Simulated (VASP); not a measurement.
Method: PBEsol GGA, VASP's PBE PAW potentials (set 64) (plane waves; VASP).

VASP ran on this input.

### INCAR
```
! general
SYSTEM   =  ZrPbO3
PREC     =  Accurate
ENCUT    =  520
LREAL    =  .FALSE.
LASPH    =  .TRUE.
NBANDS   =  78

! electronic loop
EDIFF    =  1E-7
NELM     =  100   ! most electronic steps
ALGO     =  Normal
LMAXMIX  =  4   ! l cut-off of mixed one-centre charges

! smearing
ISMEAR   =  0
SIGMA    =  0.01

! functional
GGA      =  PS   ! PBEsol

! output
LWAVE    =  .FALSE.
LCHARG   =  .FALSE.
NEDOS    =  1001

! other
LOPTICS  =  .TRUE.
CSHIFT   =  0.1
```

**POSCAR**
```
ZrPbO3
1
    4.1184317488     0.0000000000     0.0000000000
    0.0000000000     2.9331853748     2.9977555567
    0.0000000000    -2.9331853748     2.9977555567
Zr Pb O
1 1 3
Direct
  0.5000000000   0.5080222382   0.5080222382
  0.0000000000   0.9502604730   0.9502604730
  0.5000000000   0.0292297125   0.5618669019
  0.5000000000   0.5618669019   0.0292297125
  0.0000000000   0.5576106744   0.5576106744
```

**KPOINTS**
```
Automatic mesh
0
Gamma
7 7 7
0 0 0
```

POTCAR, in this order: Zr_sv Pb_d O (PBE.64 set). Program: vasp_std.

What VASP printed:

OUTCAR:
```
 ion  position               nearest neighbor table
   1  0.500  0.508  0.508-   3 2.02   4 2.02   5 2.08   5 2.08   3 2.20   4 2.20   2 3.36   2 3.36
                             2 3.60   2 3.60   2 3.60   2 3.60   2 3.93   2 3.93
   2  0.000  0.950  0.950-   5 2.35   4 2.64   3 2.64   3 2.64   4 2.64   5 3.00   5 3.00   1 3.36
                             1 3.36   1 3.60   1 3.60   1 3.60   1 3.60   1 3.93   1 3.93
   3  0.500  0.029  0.562-   1 2.02   1 2.20   2 2.64   2 2.64
   4  0.500  0.562  0.029-   1 2.02   1 2.20   2 2.64   2 2.64
   5  0.000  0.558  0.558-   1 2.08   1 2.08   2 2.35   2 3.00   2 3.00
  LATTYP: Found a base centered orthorhombic cell.
 ALAT       =     5.8663707496
 B/A-ratio  =     1.0220136724
 C/A-ratio  =     0.7020408230
 Subroutine PRICEL returns:
 Original cell was already a primitive cell.
 Subroutine GETGRP returns: Found  4 space group operations
The static configuration has the point symmetry C_2v.
The dynamic configuration has the point symmetry C_2v.
 Subroutine INISYM returns: Found  4 space group operations
 Subroutine IBZKPT returns following result:
 Found     64 irreducible k-points:

 Following reciprocal coordinates:
            Coordinates               Weight
  0.000000  0.000000  0.000000      1.000000
  0.142857  0.000000  0.000000      2.000000
  0.285714  0.000000  0.000000      2.000000
  0.428571  0.000000  0.000000      2.000000
  0.000000  0.142857 -0.000000      4.000000
  0.142857  0.142857 -0.000000      8.000000
  0.285714  0.142857 -0.000000      8.000000
  0.428571  0.142857 -0.000000      8.000000
  0.000000  0.285714  0.000000      4.000000
  0.142857  0.285714  0.000000      8.000000
  0.285714  0.285714  0.000000      8.000000
  0.428571  0.285714  0.000000      8.000000
  0.000000  0.428571  0.000000      4.000000
  0.142857  0.428571  0.000000      8.000000
  0.285714  0.428571  0.000000      8.000000
  0.428571  0.428571  0.000000      8.000000
  0.000000  0.142857  0.142857      2.000000
...
```

**OSZICAR**
```
       N       E                     dE             d eps       ncg     rms          rms(c)
DAV:   1     0.453000502760E+03    0.45300E+03   -0.16670E+04 10456   0.634E+02
DAV:   2    -0.117871960587E+01   -0.45418E+03   -0.40660E+03 10606   0.224E+02
DAV:   3    -0.464347755626E+02   -0.45256E+02   -0.43604E+02 12258   0.663E+01
DAV:   4    -0.487151635335E+02   -0.22804E+01   -0.22373E+01 14136   0.117E+01
DAV:   5    -0.487623994448E+02   -0.47236E-01   -0.47212E-01 11752   0.177E+00    0.307E+01
DAV:   6    -0.416804988102E+02    0.70819E+01   -0.86656E+00 14936   0.158E+01    0.118E+01
DAV:   7    -0.414094644104E+02    0.27103E+00   -0.11555E+00 11704   0.415E+00    0.954E+00
DAV:   8    -0.413591940031E+02    0.50270E-01   -0.44256E-01 13932   0.320E+00    0.532E+00
DAV:   9    -0.413205589711E+02    0.38635E-01   -0.37471E-02 13058   0.111E+00    0.922E-01
DAV:  10    -0.413188164171E+02    0.17426E-02   -0.42970E-03 13796   0.291E-01    0.141E-01
DAV:  11    -0.413190724765E+02   -0.25606E-03   -0.49414E-04 11602   0.800E-02    0.108E-01
DAV:  12    -0.413190677907E+02    0.46859E-05   -0.40944E-05 11994   0.269E-02    0.229E-02
DAV:  13    -0.413190791090E+02   -0.11318E-04   -0.88958E-06 11360   0.930E-03    0.398E-03
DAV:  14    -0.413190790170E+02    0.91946E-07   -0.31969E-07 13486   0.203E-03
   1 F= -.41319079E+02 E0= -.41319079E+02  d E =-.134600E-49
 imaginary and real dielectric function
```

OUTCAR:
```
------------------------ aborting loop because EDIFF is reached ----------------------------------------
  FORCE on cell =-STRESS in cart. coord.  units (eV):
  Direction    XX          YY          ZZ          XY          YZ          ZX
  --------------------------------------------------------------------------------------
  Total       -0.0158824     -0.0533543      0.0068890      0.0000000      0.0000000      0.0000000
  in kB       -0.3513410     -1.1802722      0.1523941      0.0000000      0.0000000      0.0000000
  external PRESSURE =      -0.4597397 kB  Pullay stress =       0.0000000 kB
  volume of cell :       72.43
      direct lattice vectors                 reciprocal lattice vectors
     4.118431749  0.000000000  0.000000000     0.242810871  0.000000000  0.000000000
     0.000000000  2.933185375  2.997755557     0.000000000  0.170463144  0.166791451
     0.000000000 -2.933185375  2.997755557     0.000000000 -0.170463144  0.166791451
 POSITION                                       TOTAL-FORCE (eV/Angst)
 -----------------------------------------------------------------------------------
      2.05922      0.00000      3.04585         0.000000      0.000000     -0.000505
      0.00000      0.00000      5.69730         0.000000      0.000000      0.014685
      2.05922     -1.56232      1.77196         0.000000     -0.012473     -0.008563
      2.05922      1.56232      1.77196         0.000000      0.012473     -0.008563
      0.00000      0.00000      3.34316         0.000000      0.000000      0.002947
 -----------------------------------------------------------------------------------
    total drift:                                0.000000     -0.000001     -0.000596
  FREE ENERGIE OF THE ION-ELECTRON SYSTEM (eV)
  ---------------------------------------------------
  free  energy   TOTEN  =       -41.3190790170 eV

  energy  without entropy=      -41.3190790170  energy(sigma->0) =      -41.31907902

 plasma frequency squared (from intraband transitions) (eV^2)
  --------------------------------------------------------------------------------------
       0.000       0.000       0.000
       0.000       0.000       0.000
       0.000       0.000       0.000

 plasma frequency squared (from interband transitions, int dw w eps(2)(w)) (eV^2)
  --------------------------------------------------------------------------------------
     648.374       0.000       0.000       0.000       0.000       0.000
       0.000       0.000     649.577       0.000       0.000       0.000
       0.000       0.000       0.000       0.000     648.800       0.000
```
(Selected blocks of OUTCAR.)

OUTCAR:
```
 val. band max:        5.2396923240   @ k =   0.4286   0.0000   0.0000

 cond. band min:       8.1239454852   @ k =   0.0000   0.4286   0.0000


 Fermi energy:         5.3419224548

 k-point     1 :       0.0000    0.0000    0.0000
  band No.  band energies     occupation
      1     -41.8932      2.00000
      2     -20.1342      2.00000
      3     -20.1198      2.00000
      4     -20.0894      2.00000
      5     -11.9343      2.00000
      6     -11.3613      2.00000
      7     -10.9752      2.00000
      8     -10.0347      2.00000
      9     -10.0083      2.00000
     10      -9.9712      2.00000
     11      -9.8991      2.00000
     12      -9.7026      2.00000
     13      -0.7360      2.00000
     14       2.3365      2.00000
     15       2.4670      2.00000
     16       2.6333      2.00000
     17       3.8019      2.00000
     18       4.0279      2.00000
     19       4.0426      2.00000
     20       4.0603      2.00000
     21       4.1488      2.00000
     22       4.6581      2.00000
     23       8.7815      0.00000
     24       9.2963      0.00000
     25       9.4925      0.00000
     26      10.7296      0.00000
     27      11.7900      0.00000
     28      12.4627      0.00000
     29      12.7452      0.00000
     30      12.8133      0.00000
     31      15.0295      0.00000
     32      15.5391      0.00000
     33      15.9226      0.00000
     34      20.1323      0.00000
     35      20.4296      0.00000
     36      21.1695      0.00000
     37      22.0902      0.00000
     38      22.6784      0.00000
     39      23.1550      0.00000
     40      23.9489      0.00000
     41      24.5641      0.00000
     42      24.6960      0.00000
     43      25.2889      0.00000
     44      25.4524      0.00000
     45      29.0638      0.00000
     46      29.2593      0.00000
     47      29.7972      0.00000
     48      30.2919      0.00000
     49      30.9898      0.00000
     50      32.1115      0.00000
     51      32.7783      0.00000
...
```

The band edges printed are the extremes on the 7×7×7 mesh only. This mesh has no points on the zone boundary (coordinates of 0.5), so the gap between them is an upper bound and comes out too wide.

Unless said otherwise, spin-orbit coupling is left out, though it shifts the bands of the heavy elements here.

The structure comes from a computed database's ZrPbO3 entry (Amm2); how it stands against other phases isn't given here. It was relaxed first, which changed the volume by -5 %.
